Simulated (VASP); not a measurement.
Data:

```
Mn
1.0
   -1.54050     1.54050     1.54050
    1.54050    -1.54050     1.54050
    1.54050     1.54050    -1.54050
Mn
1
Direct
  0.00000   0.00000   0.00000
```
Starting moments (μB, in the order of the record's atoms Mn): 4.0.

These are PBEsol GGA, VASP's PBE PAW potentials (set 64) (plane waves; VASP 6.6.1) values and carry that method's errors. Run with 400 eV cut-off, 15×15×15 Γ-centred mesh, first-order Methfessel-Paxton smearing of 0.10 eV, potentials Mn_pv.

Energy and stress use the plane-wave basis of the starting cell. The moments were started parallel, and other spin orders were not tried in this run.

The ions, cell shape and volume are relaxed. Which structure does the run end with?

```
Mn
1.0
   -1.37794     1.37794     1.37794
    1.37794    -1.37794     1.37794
    1.37794     1.37794    -1.37794
Mn
1
Direct
  0.00000   0.00000   0.00000
```
Space group Im-3m (229), at a tolerance of 0.03 Å. The cell ends with -0.69 μB, on the sites -0.68 μB.

How do energy and volume change from the first to the last step?

The energy (σ→0) changes by -759.3 meV/atom and the volume by -28.4 %, in 8 ionic steps.

The structure comes from a measured Mn entry (Im-3m) of the Crystallography Open Database, whose conditions weren't checked. This run relaxes it. Symmetry was kept, so distortions that lower it aren't found.
